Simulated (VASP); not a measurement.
VASP runs on Al₂Te₅ (space group C2/m) share one base input (PBEsol GGA, plane waves, VASP's PBE PAW potentials (set 64)) and change the settings named in each case.

INCAR:
```
# general
SYSTEM =Al2Te5
PREC   =Accurate
ENCUT  =300
LREAL  =F
LASPH  =T

# electronic loop
EDIFF  =1E-6
NELM   =100
ALGO   =Normal
LMAXMIX=4

# smearing
ISMEAR =-1
SIGMA  =0.01

# functional
GGA    =PS

# ions
ISIF   =2

# output
LWAVE  =F
LCHARG =F
```

### KPOINTS
```
Automatic mesh
0
Gamma
3 3 2
0 0 0
```

### POSCAR
```
Al2Te5
7.1909590
  0.9585238909  -0.2850123328   0.0000000000
  0.9585238909   0.2850123328   0.0000000000
 -0.8474542825   0.0000000000   1.1079911595
Al Te
2 5
Direct
  0.3705000000   0.3705000000   0.5981100000
  0.6295000000   0.6295000000   0.4018900000
  0.5814600000   0.5814600000   0.8737500000
  0.4185400000   0.4185400000   0.1262500000
  0.0000000000   0.0000000000   0.0000000000
  0.1814800000   0.1814800000   0.5999300000
  0.8185200000   0.8185200000   0.4000700000
```

POTCAR, in this order: Al Te (PBE.64 set). Program: vasp_std.

```tsv
change	E(σ→0) (eV/atom)	pressure (GPa)	largest force (eV/Å)
base run	-3.9350	2.34	0.697
GGA removed, POTCAR Al Te (LDA.64 set)	-4.1641	1.19	0.554
GGA_COMPAT = .FALSE., LNONCOLLINEAR = .TRUE., LSORBIT = .TRUE., MAGMOM = 0.0 0.0 0.0 0.0 0.0 0.0 0.0 0.0 0.0 0.0 0.0 0.0 0.0 0.0 0.0 0.0 0.0 0.0 0.0 0.0 0.0, program vasp_ncl	-4.0035	[?]	[?]
KPOINTS 4×4×2 Γ-centred mesh	-3.9417	2.31	0.765
```

Problem. What belongs in the gaps?

Solution. 
- GGA_COMPAT = .FALSE., LNONCOLLINEAR = .TRUE., LSORBIT = .TRUE., MAGMOM = 0.0 0.0 0.0 0.0 0.0 0.0 0.0 0.0 0.0 0.0 0.0 0.0 0.0 0.0 0.0 0.0 0.0 0.0 0.0 0.0 0.0, program vasp_ncl, pressure (GPa): 2.47
- GGA_COMPAT = .FALSE., LNONCOLLINEAR = .TRUE., LSORBIT = .TRUE., MAGMOM = 0.0 0.0 0.0 0.0 0.0 0.0 0.0 0.0 0.0 0.0 0.0 0.0 0.0 0.0 0.0 0.0 0.0 0.0 0.0 0.0 0.0, program vasp_ncl, largest force (eV/Å): 0.717

Energies of different potentials or functionals have different zeros. Unless said otherwise, spin-orbit coupling is left out, though it shifts the bands of the heavy elements here.

Left out are runs that ran out of time, are held back, or changed the cell or the kind of run, fixed moments of cells without a moment, rows past the twelfth, gaps on odd meshes, pressures of charged cells and columns that move by less than the noise.

The structure comes from a computed database's Al2Te5 entry; how it stands against other phases isn't given here. The cell was not relaxed at this level, forces remain on its atoms, its lattice was scaled by up to 2.5 %.
